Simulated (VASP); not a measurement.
Calculation: HSE06 screened hybrid, VASP's PBE PAW potentials (set 64) (plane waves; VASP 6.6.1).

VASP input:

### POSCAR
```
CuGa32As32
1
   11.5222104216     0.0000000000     0.0000000000
    0.0000000000    11.5222104216     0.0000000000
    0.0000000000     0.0000000000    11.5222104216
Ga As Cu
32 32 1
Direct
  0.5001879721   0.9987011023   0.9987790877
  0.7515826625   0.2498128937   0.9988919793
  0.7514736861   0.9986083383   0.2499302261
  0.9993847015   0.9995676994   0.9994614868
  0.2495001774   0.2493904104   0.9999603577
  0.5002168316   0.4998817307   0.0004796439
  0.7502889177   0.7503605224   0.9995569704
  0.2491944231   0.9991778541   0.2495295335
  0.5037362801   0.2454985341   0.2468141396
  0.7499222777   0.5003229807   0.2496440683
  0.5004141935   0.9990570867   0.5005194254
  0.7502322654   0.2494941287   0.5007637054
  0.7501755591   0.9996008949   0.7502949289
  0.9982126404   0.4998968069   0.9988216715
  0.2500532727   0.7514346501   0.9984459102
  0.9997512432   0.2492954227   0.2497601700
  0.2450160606   0.5046494289   0.2455314493
  0.5007033681   0.7501346395   0.2494433187
  0.9985883650   0.9988909000   0.5003320335
  0.2468302322   0.2460679839   0.5038492640
  0.5047986198   0.5048177369   0.5052483875
  0.7519485385   0.7514464258   0.5001174748
  0.2497728310   0.9986604404   0.7517257936
  0.5006001682   0.2495339938   0.7506352660
  0.7515226548   0.4999586284   0.7519502232
  0.9980279350   0.7513605091   0.2501264980
  0.9997350356   0.5000928768   0.5008379052
  0.2493433026   0.7503316506   0.5007250033
  0.9986080402   0.2497120533   0.7516585391
  0.2492146988   0.5003940536   0.7506436811
  0.5000098362   0.7514479834   0.7521282395
  0.9994497780   0.7505300273   0.7503998315
  0.6277978827   0.1223063489   0.1224761806
  0.8749549196   0.3749239162   0.1244734630
  0.8749148487   0.1241603836   0.3751317652
  0.1245016041   0.1244100010   0.1246211843
  0.3747007908   0.3747899466   0.1262317416
  0.6253976097   0.6252816481   0.1245093998
  0.8748609259   0.8749803898   0.1249218356
  0.3748281176   0.1248544670   0.3751806185
  0.6241755208   0.3750883337   0.3754162811
  0.8749894509   0.6254402652   0.3751144034
  0.6252227510   0.1244427332   0.6253736010
  0.8749624902   0.3748505222   0.6262107981
  0.8748162733   0.1248132303   0.8749885206
  0.1215170633   0.6283402045   0.1217816434
  0.3750021332   0.8748857523   0.1242086566
  0.1256668197   0.3749192281   0.3750850471
  0.3751002722   0.6242541831   0.3752430446
  0.6261391902   0.8748009530   0.3749910429
  0.1225047602   0.1224679887   0.6278173468
  0.3751614910   0.3752137257   0.6248191476
  0.6285406680   0.6285546753   0.6286985817
  0.8750928592   0.8751828160   0.6252225661
  0.3750237662   0.1241493743   0.8752099917
  0.6259140147   0.3748734293   0.8754865176
  0.8750806477   0.6251586171   0.8751503303
  0.1237810458   0.8748531670   0.3750754194
  0.1244125116   0.6253946119   0.6255558052
  0.3749129476   0.8748415189   0.6263065252
  0.1239685905   0.3749451150   0.8753616265
  0.3750118497   0.6254866020   0.8753443605
  0.6251229277   0.8751444932   0.8752181340
  0.1248472395   0.8749564479   0.8750403683
  0.3755244480   0.3778825234   0.3747348387
```

### KPOINTS
```
K-points
0
G
 1 1 1
0 0 0
```

**INCAR**
```
SYSTEM=CuGa32As32
PREC=Normal; ENCUT=400; LREAL=Auto
LASPH=.TRUE.; ISYM=0; NELECT=270.0
EDIFF=1E-5; NELM=50; NELMIN=4
ALGO=Normal; LMAXMIX=4
ISMEAR=0; SIGMA=0.05
GGA=PE; LHFCALC=.TRUE.; AEXX=0.25
HFSCREEN=0.2; PRECFOCK=Fast
ISIF=0
LWAVE=.FALSE.; LCHARG=.FALSE.
```

POTCAR, in this order: Ga As Cu (PBE.64 set). Program: vasp_gam. Read from the step before: WAVECAR.

What VASP printed:

**OSZICAR**
```
       N       E                     dE             d eps       ncg     rms          rms(c)
DAV:   1    -0.304846576051E+03   -0.30485E+03   -0.22155E+01   450   0.222E+01    0.134E+01
DAV:   2    -0.304908272677E+03   -0.61697E-01   -0.16290E+00   477   0.114E+01    0.895E+00
DAV:   3    -0.304886330254E+03    0.21942E-01   -0.26293E-01   414   0.920E-01    0.530E+00
DAV:   4    -0.304863771860E+03    0.22558E-01   -0.33119E-02   468   0.210E+00    0.302E+00
DAV:   5    -0.304858329057E+03    0.54428E-02   -0.13309E-02   396   0.277E-01    0.168E+00
DAV:   6    -0.304856127175E+03    0.22019E-02   -0.23598E-03   477   0.470E-01    0.938E-01
DAV:   7    -0.304855452239E+03    0.67494E-03   -0.10130E-03   483   0.122E-01    0.518E-01
DAV:   8    -0.304855220138E+03    0.23210E-03   -0.18868E-04   483   0.111E-01    0.281E-01
DAV:   9    -0.304855158906E+03    0.61232E-04   -0.61982E-05   375   0.307E-02    0.153E-01
DAV:  10    -0.304855144410E+03    0.14496E-04   -0.13175E-05   168   0.233E-02    0.848E-02
DAV:  11    -0.304855144504E+03   -0.93401E-07   -0.96319E-06   168   0.147E-02
   1 F= -.30485514E+03 E0= -.30485514E+03  d E =-.155516E-04
```

OUTCAR:
```
------------------------ aborting loop because EDIFF is reached ----------------------------------------
  volume of cell :     1529.70
      direct lattice vectors                 reciprocal lattice vectors
    11.522210422  0.000000000  0.000000000     0.086788903  0.000000000  0.000000000
     0.000000000 11.522210422  0.000000000     0.000000000  0.086788903  0.000000000
     0.000000000  0.000000000 11.522210422     0.000000000  0.000000000  0.086788903
  FREE ENERGIE OF THE ION-ELECTRON SYSTEM (eV)
  ---------------------------------------------------
  free  energy   TOTEN  =      -304.8551445038 eV

  energy  without entropy=     -304.8551289522  energy(sigma->0) =     -304.85513673

  exchange ACFDT corr.  =         0.00000000  see jH, gK, PRB 81, 115126
```
(Selected blocks of OUTCAR.)

The cell is charged, with a uniform compensating background. The supercell is sampled at Γ alone, which is coarse: total energies, pressure and levels can be off, energies of defects by several tenths of an eV.

The cell is a supercell with a defect, built from GaAs (zinc blende): Cu_i, charge -3. The added electrons fill states of the host's conduction band, not levels bound to the copper, so this is no true localised charge state of the defect, and its energy shouldn't be read as one. The cell's shape comes from a PBE relaxation. The run is not spin-polarised, so no state with unpaired spins was tried.
